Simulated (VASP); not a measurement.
# LiPbF3 (R-3m) in VASP: single point with PBE+D3(BJ)

Aim: the single point of LiPbF3 with PBE+D3(BJ).

All numbers are computed with VASP 6.6.1; they aren't measurements. Logs are shortened: lines on timing, memory, paths and dates and some standing lists are left out, and cuts for length are marked.

## Step 1: The cell of the first run

Symmetry: R-3m, No. 166, trigonal system. Conventional cell: a = 6.888 Å, b = 6.888 Å, c = 16.872 Å, α = 90.00°, β = 90.00°, γ = 120.00°. Within 4.4 Å of Li (site symmetry 3m) lie 12 F at 3.30 to 3.59 Å and 8 Pb at 4.08 to 4.36 Å. Pb (site symmetry -3m) has 6 F at 2.44 Å within 3.2 Å. Pb (site symmetry -3m) has 6 F at 2.44 Å within 3.2 Å. Within 3.6 Å of F (site symmetry m) lie 2 Pb at 2.44 Å and 4 Li at 3.30 to 3.59 Å and 8 F at 3.41 to 3.47 Å.

## Step 2: Single point, PBE+D3(BJ) (atoms displaced along a vibrational mode)

File INCAR:

```
SYSTEM = LiPbF3
PREC = Accurate
ENCUT = 520
EDIFF = 1E-6
ISMEAR = 0
SIGMA = 0.02
LREAL = .False.
LASPH = .True.
NELM = 100
ALGO = Normal
ISIF = 2
LWAVE = .False.
LCHARG = .False.
GGA = PE
IVDW = 12
NBANDS = 49
```

File KPOINTS:

```
regular mesh
0
Gamma
  6 6 6
  0 0 0
```

File POSCAR:

```
LiPbF3
1.0
    4.8706666162      4.8706666162      0.0000000000
    4.8706666162      0.0000000000      4.8706666162
    4.8706666162      0.0000000000     -4.8706666162
Li Pb F
2 2 6
Direct
    0.0165950668      0.4917024666      0.4751073999
   -0.0165950668      0.0082975334      1.0248926001
    0.5000000000      0.2500000000      0.7500000000
    0.5000000000      0.7500000000      0.2500000000
    0.5043675501      0.0000000000      0.4956324499
    0.4956324499      0.5000000000      0.0043675501
    0.0000000000      0.0000000000      0.4956324499
    0.0000000000      0.5000000000      0.0043675501
    0.4956324499      0.0043675501      1.0043675501
    0.5043675501      0.4956324499      0.4956324499
```

Potentials or basis: VASP PAW PBE potentials, release 64 (Li_sv, Pb_d, F).

Launch:

```console
$ cat potpaw_PBE.64/Li_sv/POTCAR potpaw_PBE.64/Pb_d/POTCAR potpaw_PBE.64/F/POTCAR > POTCAR
$ mpirun -np 1 vasp_std > vasp.out
```

OUTCAR:

```text
SYSTEM = LiPbF3
   PREC = Accurate
   ENCUT = 520
   EDIFF = 1E-6
   ISMEAR = 0
   LREAL = .False.
   LASPH = .True.
   NELM = 100
   ISIF = 2
   GGA = PE
   IVDW = 12
 IVDW          = 12

 ion  position               nearest neighbor table
   1  0.017  0.492  0.475-
   2  0.983  0.008  0.025-
   3  0.500  0.250  0.750-   5 2.44   6 2.44   7 2.44   9 2.44  10 2.44   8 2.44
   4  0.500  0.750  0.250-   5 2.44   6 2.44   8 2.44   9 2.44  10 2.44   7 2.44
   5  0.504  0.000  0.496-   3 2.44   4 2.44
   6  0.496  0.500  0.004-   3 2.44   4 2.44
   7  0.000  0.000  0.496-   4 2.44   3 2.44
   8  0.000  0.500  0.004-   3 2.44   4 2.44
   9  0.496  0.004  0.004-   3 2.44   4 2.44
  10  0.504  0.496  0.496-   3 2.44   4 2.44

  LATTYP: Found a face centered cubic cell.
 ALAT       =     9.7413332324

  Lattice vectors:

 A1 = (   4.8706666162,   4.8706666162,   0.0000000000)
 A2 = (   4.8706666162,   0.0000000000,  -4.8706666162)
 A3 = (   0.0000000000,   4.8706666162,  -4.8706666162)

Analysis of symmetry for initial positions (statically):
=====================================================================
 Subroutine PRICEL returns:
 Original cell was already a primitive cell.

 Routine SETGRP: Setting up the symmetry group for a
 face centered cubic supercell.

 Subroutine GETGRP returns: Found 12 space group operations
 (whereof  6 operations were pure point group operations)
 out of a pool of 48 trial point group operations.

The static configuration has the point symmetry C_3v.
 The point group associated with its full space group is D_3d.

Analysis of symmetry for dynamics (positions and initial velocities):
=====================================================================
 Subroutine PRICEL returns:
 Original cell was already a primitive cell.

 Routine SETGRP: Setting up the symmetry group for a
 face centered cubic supercell.

 Subroutine GETGRP returns: Found 12 space group operations
 (whereof  6 operations were pure point group operations)
 out of a pool of 48 trial point group operations.

The dynamic configuration has the point symmetry C_3v.
 The point group associated with its full space group is D_3d.

 Subroutine INISYM returns: Found 12 space group operations
 (whereof  6 operations are pure point group operations),
 and found     1 'primitive' translations

----------------------------------------------------------------------------------------

                                     Primitive cell

  volume of cell :     231.0975

  direct lattice vectors                    reciprocal lattice vectors
     4.870666616  4.870666616  0.000000000     0.000000000  0.205310706  0.000000000
     4.870666616  0.000000000  4.870666616     0.102655353 -0.102655353  0.102655353
     4.870666616  0.000000000 -4.870666616     0.102655353 -0.102655353 -0.102655353

  length of vectors
     6.888162786  6.888162786  6.888162786     0.205310706  0.177804287  0.177804287

  position of ions in fractional coordinates (direct lattice)
     0.016595067  0.491702467  0.475107400
     0.983404933  0.008297533  0.024892600
     0.500000000  0.250000000  0.750000000
     0.500000000  0.750000000  0.250000000
     0.504367550  0.000000000  0.495632450
     0.495632450  0.500000000  0.004367550
     0.000000000  0.000000000  0.495632450
     0.000000000  0.500000000  0.004367550
     0.495632450  0.004367550  0.004367550
     0.504367550  0.495632450  0.495632450

  ion indices of the primitive-cell ions
   primitive index   ion index
                 1           1
                 2           2
                 3           3
                 4           4
                 5           5
                 6           6
                 7           7
                 8           8
                 9           9
                10          10

----------------------------------------------------------------------------------------

 KPOINTS: regular mesh

Automatic generation of k-mesh.
 Grid dimensions read from file:
 generate k-points for:    6    6    6

 Generating k-lattice:

  Cartesian coordinates                     Fractional coordinates (reciprocal lattice)
     0.000000000  0.034218451  0.000000000     0.166666667  0.000000000  0.000000000
     0.017109225 -0.017109225  0.017109225     0.000000000  0.166666667  0.000000000
     0.017109225 -0.017109225 -0.017109225     0.000000000  0.000000000  0.166666667

  Length of vectors
     0.034218451  0.029634048  0.029634048

  Shift w.r.t. Gamma in fractional coordinates (k-lattice)
     0.000000000  0.000000000  0.000000000

 Subroutine IBZKPT returns following result:
 ===========================================

 Found     32 irreducible k-points:

 Following reciprocal coordinates:
            Coordinates               Weight
  0.000000  0.000000  0.000000      1.000000
  0.166667  0.000000  0.000000      6.000000
  0.333333  0.000000  0.000000      6.000000
  0.500000  0.000000  0.000000      3.000000
  0.000000  0.166667  0.000000      6.000000
  0.000000  0.000000 -0.166667      2.000000
[... 16 lines left out ...]
  0.000000  0.000000  0.500000      1.000000
  0.166667  0.500000  0.000000     12.000000
 [... further k-points ...]
   k-points           NKPTS =     32   k-points in BZ     NKDIM =     32   number of bands    NBANDS=     49
   number of dos      NEDOS =    301   number of ions     NIONS =     10
   total plane-waves  NPLWV = 157464
   dimension x,y,z NGX =    54 NGY =   54 NGZ =   54
   dimension x,y,z NGXF=   108 NGYF=  108 NGZF=  108
   ions per type =               2   2   6
   NGX,Y,Z   is equivalent  to a cutoff of  13.03, 13.03, 13.03 a.u.
   NGXF,Y,Z  is equivalent  to a cutoff of  26.07, 26.07, 26.07 a.u.
 SYSTEM =  LiPbF3
   PREC   = accura    normal or accurate (medium, high low for compatibility)
   ISTART =      0    job   : 0-new  1-cont  2-samecut
   ICHARG =      2    charge: 1-file 2-atom 10-const
   ISPIN  =      1    spin polarized calculation?
   LNONCOLLINEAR =      F non collinear calculations
   LSORBIT =      F    spin-orbit coupling
   LASPH  =      T    aspherical Exc in radial PAW
   ENCUT  =  520.0 eV  38.22 Ry    6.18 a.u.  12.81 12.81 12.81*2*pi/ulx,y,z
   NELM   =    100;   NELMIN=  2; NELMDL= -5     # of ELM steps
   EDIFF  = 0.1E-05   stopping-criterion for ELM
   LREAL  =      F    real-space projection
   EDIFFG = 0.1E-04   stopping-criterion for IOM
   NSW    =      0    number of steps for IOM
   IBRION =     -1    ionic relax: 0-MD 1-quasi-New 2-CG
   NFREE  =      0    steps in history (QN), initial steepest desc. (CG)
   ISIF   =      2    stress and relaxation
   ISYM   =      2    0-nonsym 1-usesym 2-fastsym
   POTIM  = 0.5000    time-step for ionic-motion
   TEBEG  =    0.0;   TEEND  =   0.0 temperature during run
   PSTRESS=    0.0 pullay stress
   NELECT =      76.0000    total number of electrons
   NUPDOWN=      -1.0000    fix difference up-down
   EMIN   =  10.00;   EMAX   =-10.00  energy-range for DOS
   EFERMI =   0.00;   METHOD = LEGACY
   ISMEAR =     0;   SIGMA  =   0.02  broadening in eV -4-tet -1-fermi 0-gaus
   EFERMI_NEDOS =   21; number of points for ismear=-14 and -15
   IALGO  =     38    algorithm
   IMIX   =      4    mixing-type and parameters
     AMIX     =   0.40;   BMIX     =  1.00
     AMIX_MAG =   1.60;   BMIX_MAG =  1.00
  volume/ion in A,a.u.               =      23.11       155.95
  Fermi-wavevector in a.u.,A,eV,Ry     =   1.130007  2.135403 17.373480  1.276915
  Thomas-Fermi vector in A             =   2.266702
   LORBIT       =      0    0 simple, 1 ext, 2 COOP (PROOUT), +10 PAW based schemes
   GGA     = PE    functional components
   LHFCALC =     F    Hartree Fock is set to
   AEXX    =    0.0000 exact exchange contribution
   IVDW    =    12    specifies the selected vdW correction
   LEPSILON=     F    determine dielectric tensor
   LRPA    =     F    only Hartree local field effects (RPA)
 non-spin polarized calculation
 Gauss-broadening in eV      SIGMA  =   0.02
  energy-cutoff  :      520.00
  volume of cell :      231.10
 maximum number of plane-waves:      6253
 NGX is ok and might be reduce to    54
   NGX = 25   NGY = 25   NGZ = 25

 number of electron      76.0000004 magnetization

 Free energy of the ion-electron system (eV)
  ---------------------------------------------------
  ext. energy  EPLUGINS =         0.00000000
  ---------------------------------------------------
  free energy    TOTEN  =       -42.85201273 eV

  energy without entropy =      -42.85201273  energy(sigma->0) =      -42.85201273

 E-fermi :   0.9012     XC(G=0):  -7.0191

 val. band max:        0.6964881540   @ k =   0.0000   0.0000   0.0000
 cond. band min:       2.8656268603   @ k =   0.0000   0.0000   0.0000
 fundamental gap:      2.1691387063
 Fermi energy:         0.9011594124

 k-point     1 :       0.0000    0.0000    0.0000
  band No.  band energies     occupation
      1     -48.3954      2.00000
      2     -48.3954      2.00000
      3     -21.5264      2.00000
      4     -21.4005      2.00000
      5     -21.4005      2.00000
      6     -21.3613      2.00000
[... 41 lines left out ...]
     48       6.1812      0.00000
     49       6.1885      0.00000

 k-point     2 :       0.1667    0.0000    0.0000
  band No.  band energies     occupation
      1     -48.3954      2.00000
      2     -48.3954      2.00000
      3     -21.5139      2.00000
      4     -21.3997      2.00000
      5     -21.3934      2.00000
      6     -21.3816      2.00000
[... 41 lines left out ...]
     48       6.2387      0.00000
     49       6.2437      0.00000

 k-point     3 :       0.3333    0.0000    0.0000
  band No.  band energies     occupation
      1     -48.3954      2.00000
      2     -48.3954      2.00000
      3     -21.4925      2.00000
      4     -21.4213      2.00000
      5     -21.3994      2.00000
      6     -21.3766      2.00000
[... 1081 lines left out ...]
     48       6.8973      0.00000
     49       6.9534      0.00000

 k-point    24 :       0.1667    0.5000    0.0000
  band No.  band energies     occupation
      1     -48.3954      2.00000
      2     -48.3954      2.00000
      3     -21.4721      2.00000
      4     -21.4257      2.00000
      5     -21.3886      2.00000
      6     -21.3835      2.00000
[... 41 lines left out ...]
     48       6.7627      0.00000
     49       6.9416      0.00000

 [... further k-points ...]

------------------------ aborting loop because EDIFF is reached ----------------------------------------

 Edisp (eV)   -1.51825

 E8    (eV) :    -0.6369

  FORCE on cell =-STRESS in cart. coord.  units (eV):
  Direction    XX          YY          ZZ          XY          YZ          ZX
  --------------------------------------------------------------------------------------
  -------------------------------------------------------------------------------------
  Total       0.00888     0.00888     0.00888    -0.07474     0.07474    -0.07474
  in kB       0.06159     0.06159     0.06159    -0.51818     0.51818    -0.51818
  external pressure =        0.06 kB  Pullay stress =        0.00 kB

 VOLUME and BASIS-vectors are now :
 -----------------------------------------------------------------------------
  energy-cutoff  :      520.00
  volume of cell :      231.10
      direct lattice vectors                 reciprocal lattice vectors
     4.870666616  4.870666616  0.000000000     0.000000000  0.205310706  0.000000000
     4.870666616  0.000000000  4.870666616     0.102655353 -0.102655353  0.102655353
     4.870666616  0.000000000 -4.870666616     0.102655353 -0.102655353 -0.102655353

 POSITION                                       TOTAL-FORCE (eV/Angst)
 -----------------------------------------------------------------------------------
      4.78984      0.08083      0.08083         0.052416     -0.052416     -0.052416
      4.95150      4.78984     -0.08083        -0.052416      0.052416      0.052416
      7.30600      2.43533     -2.43533        -0.000000      0.000000      0.000000
      7.30600      2.43533      2.43533        -0.000000      0.000000      0.000000
      4.87067      2.45661     -2.41406         0.000020      0.030631      0.030631
      4.87067      2.41406      2.41406        -0.000020     -0.030631     -0.030631
      2.41406      0.00000     -2.41406        -0.030631     -0.000020      0.030631
      2.45661      0.00000      2.41406         0.030631      0.000020     -0.030631
      2.45661      2.41406      0.00000         0.030631     -0.030631      0.000020
      7.28473      2.45661      0.00000        -0.030631      0.030631     -0.000020
 -----------------------------------------------------------------------------------
    total drift:                               -0.000003     -0.000000      0.000003

  FREE ENERGIE OF THE ION-ELECTRON SYSTEM (eV)
  ---------------------------------------------------
  free  energy   TOTEN  =       -44.3702612262 eV

  energy  without entropy=      -44.3702612262  energy(sigma->0) =      -44.37026123
```

Wall time 7.3 min (1 thread of AMD EPYC 7R43 (Zen 3), shared host); peak memory 0.52 GiB.

What came out:

```
Free energy                : -44.3703 eV
Largest force              : 0.091 eV/Å
Band gap on the k mesh     : 2.17 eV
Dispersion energy per atom : -0.152 eV
```

Forces in eV/Å, atoms in the order of the input:
```
Li   0.052 -0.052 -0.052
Li  -0.052  0.052  0.052
Pb   0.000  0.000  0.000
Pb   0.000  0.000  0.000
F    0.000  0.031  0.031
F    0.000 -0.031 -0.031
F   -0.031  0.000  0.031
F    0.031  0.000 -0.031
F    0.031 -0.031  0.000
F   -0.031  0.031  0.000
```

Caveat: the cell differs from its parent crystal (atoms displaced along a vibrational mode); the cutoff is under 1.25 times the usual one of these potentials, so pressure, stress and relaxed cells hold a basis-set (Pulay) error; spin-orbit coupling is left out, which moves the levels of the heavy elements.
